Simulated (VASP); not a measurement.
# Adsorption sites of N on Au(111), part 8 of 8

Where does N sit on Au(111), and how strongly does it bind?

VASP 6.6.1, plane waves and PAW; the level of theory is named at each step.

So far. Step 13 (Potential and states with the adsorbate, site fcc): The vacuum level lies 5.78 eV above the Fermi level at the upper face; the two faces differ by 0.49 eV, the step that the slab's dipole of 0.078 e·Å makes. Step 14 (Relaxing the adsorbate, site hcp): The run ended after 27 ionic steps, 0.142 eV below its first step, once the forces on the free atoms met EDIFFG = -0.03.

### Step 15. Potential and states with the adsorbate, site hcp

Level of this step: PBEsol; plane waves and PAW (Au, N) (VASP).

File INCAR:

```
SYSTEM = Au12N
PREC = Normal
ENCUT = 440
EDIFF = 1E-06
NELM = 120
ISMEAR = 1
SIGMA = 0.15
LREAL = Auto
ALGO = Fast
GGA = PS
NBANDS = 84
LASPH = .TRUE.
LORBIT = 11
LWAVE = .FALSE.
LCHARG = .FALSE.
KPAR = 4
IDIPOL = 3
LDIPOL = .TRUE.
DIPOL = 0.5 0.5 0.516
LVHAR = .TRUE.
LVACPOTAV = .TRUE.
NEDOS = 1500
```

File POSCAR:

```
Au12N
1.0
    5.7719334496      0.0000000000      0.0000000000
    2.8859667248      4.9986409963      0.0000000000
    0.0000000000      0.0000000000     19.7127639270
Au N
12 1
Selective dynamics
Direct
    0.1666666700      0.1666666700      0.3804641500  F F F
    0.6666666700      0.1666666700      0.3804641500  F F F
    0.1666666700      0.6666666700      0.3804641500  F F F
    0.6666666700      0.6666666700      0.3804641500  F F F
    0.8322922289      0.3354155321      0.5019109714  T T T
    0.3333333300      0.3333333300      0.5017366829  T T T
    0.8322922289      0.8322922289      0.5019109714  T T T
    0.3354155321      0.8322922289      0.5019109714  T T T
    0.0000000000      0.0000000000      0.6184210267  T T T
    0.5074296330      0.9851407339      0.6262124395  T T T
    0.9851407339      0.5074296330      0.6262124395  T T T
    0.5074296330      0.5074296330      0.6262124395  T T T
    0.3333333300      0.3333333300      0.6784190121  T T T
```

File KPOINTS:

```
Automatic mesh
0
Gamma
6 6 1
0 0 0
```

Potentials, in the order of the species: Au and N (PBE family, release 64).

Started as:

```sh
$ mpirun -np 4 vasp_std
```

The program printed:

```text
[... set-up lines as in an earlier step ...]
 entering main loop
       N       E                     dE             d eps       ncg     rms          rms(c)
DAV:   1     0.880738556662E+03    0.88074E+03   -0.56139E+04  1176   0.122E+03
DAV:   2     0.180943227755E+01   -0.87893E+03   -0.81435E+03  1388   0.273E+02
DAV:   3    -0.543928561025E+02   -0.56202E+02   -0.54199E+02  1352   0.650E+01
DAV:   4    -0.559761800138E+02   -0.15833E+01   -0.15738E+01  1376   0.112E+01
[...]
RMM:  20    -0.495437119930E+02   -0.82989E-05   -0.40470E-06   988   0.428E-03    0.204E-03
RMM:  21    -0.495437143411E+02   -0.23480E-05   -0.18927E-06   900   0.298E-03    0.254E-03
RMM:  22    -0.495437141691E+02    0.17199E-06   -0.68040E-07   817   0.188E-03
 [... a notice as in an earlier step ...]

   1 F= -.49543714E+02 E0= -.49545793E+02  d E =0.623516E-02
```

Wall time 1.8 min (4 MPI ranks of Intel Xeon Platinum 8259CL at 2.50GHz (Skylake/Cascade Lake), shared host); peak memory 1.7 GiB.

OUTCAR, selected parts (step 15):

```text
  Total       -8.7817340     -8.7817340     -0.0277378      0.0000000     -0.0000000     -0.0000000
  in kB      -24.7383129    -24.7383129     -0.0781379      0.0000000     -0.0000000     -0.0000000
  external PRESSURE =     -16.5182546 kB  Pullay stress =       0.0000000 kB

 POSITION                                       TOTAL-FORCE (eV/Angst)
 -----------------------------------------------------------------------------------
      1.44298      0.83311      7.50000        -0.072187     -0.041677      0.036645
      4.32895      0.83311      7.50000         0.072187     -0.041677      0.036645
      2.88597      3.33243      7.50000         0.000000      0.083354      0.036645
      5.77193      3.33243      7.50000         0.000000      0.000000     -0.057957
      5.77193      1.67662      9.89405         0.000000      0.013706      0.002335
      2.88597      1.66621      9.89062         0.000000      0.000000     -0.007219
      7.20590      4.16033      9.89405        -0.011869     -0.006853      0.002335
      4.33796      4.16033      9.89405         0.011869     -0.006853      0.002335
      0.00000      0.00000     12.19079         0.000000      0.000000     -0.020758
      5.77193      4.92436     12.34438         0.000000      0.010706     -0.006631
      7.15059      2.53646     12.34438         0.009272     -0.005353     -0.006631
      4.39328      2.53646     12.34438        -0.009272     -0.005353     -0.006631
      2.88597      1.66621     13.37351         0.000000      0.000000     -0.011111
 -----------------------------------------------------------------------------------
    total drift:                                0.000032      0.000019      0.156155

  FREE ENERGIE OF THE ION-ELECTRON SYSTEM (eV)
  ---------------------------------------------------
  free  energy   TOTEN  =       -49.5437141691 eV

  energy  without entropy=      -49.5499493316  energy(sigma->0) =      -49.54579256

[... 2 parts as in an earlier step ...]

[... 1 further part left out ...]
[key lines of the parts left out:]
E-fermi :  -0.0574
```

The map of layer states is cut here 0.5 eV above the Fermi level, so it leaves out the states above that.

At the end the adsorbate's closest contact with the slab is N-Au at 2.02 Å, 1.74 Å to the side of the slab's atom, and its lowest atom lies 1.03 Å above the highest atom of the slab.

The vacuum level lies 5.77 eV above the Fermi level at the upper face; the two faces differ by 0.48 eV, the step that the slab's dipole of 0.076 e·Å makes.

VASP counts the dipole in electrons times Å, so a positive number points the physical dipole along −c.

The program found no field-free point at its default tolerance, but its printed level agrees with the flat part of the planar average.

On this mesh the fine structure of the density of states is sampling noise, and high empty states may be cut by the number of bands.

### Step 16. The sites side by side

This step: adsorption sites, PBEsol; plane waves and PAW (VASP 6.6.1).

No new run; the numbers come from the runs before.

The site's symmetry is kept, so a site may be a saddle point. All sites:

| site | adsorption energy (eV) | height over the top layer (Å) | shortest distance to the metal (Å) | bond in the molecule (Å) | change of the work function (eV) | sideways move (Å) |
| --- | --- | --- | --- | --- | --- | --- |
| ontop | 4.55 | 1.902 | 1.853 | - | 1.01 | 0 |
| bridge | 2.18 | 1.072 | 2.018 | - | 0.4028 | 0.72 |
| fcc | 2.176 | 1.068 | 2.017 | - | 0.3967 | 0 |
| hcp | 2.454 | 1.068 | 2.022 | - | 0.3842 | 0 |

Each adsorption energy is the energy with the adsorbate less the clean slab (-43.483 eV) and the reference (-8.517 eV, half of N2).

### Step 17. Results

```yaml
ontop_start: 4.55 eV
bridge_start_slid_off: 2.18 eV
fcc_start: 2.18 eV
hcp_start: 2.45 eV
```

**Reading.** Among the starts that kept their site, N is lowest at the fcc site of Au(111), at 2.18 eV against half of N2; hcp lies 0.28 eV higher and ontop lies 2.37 eV higher. The bridge start slid 0.72 Å sideways and ended at 2.18 eV, so that site is no minimum and its row belongs to another place. At that site the work function rises by 0.40 eV from 5.38 eV. The bare lower face moves by -0.10 eV too, a measure of how thin the slab is. Even the lowest site is uphill against the reference. The clean slab ran with reciprocal-space projectors and the cells with the adsorbate with LREAL = Auto, which leaves a small offset in these differences. Symmetry was kept, so any start that stayed on its site may sit on a saddle point. The slab is thin, and zero-point and thermal parts are left out.

[Lines on the potential files, build, host, timing and source positions are cut from VASP's logs without a mark.]

[Logs are printed without paths, hosts, clocks, repeated set-up lines and the standing remarks that a program may print on its own settings, such as how far it seeks lower states.]

[Hosts, paths, dates, database ids (printed as entryN), source tags and the programs' standing remarks are cut or masked in the printed files.]

[Runs that stopped without an error message from VASP are left out.]

[In band tables of VASP the shares of atoms and orbitals are scaled to a sum of 1 inside the atoms' spheres.]
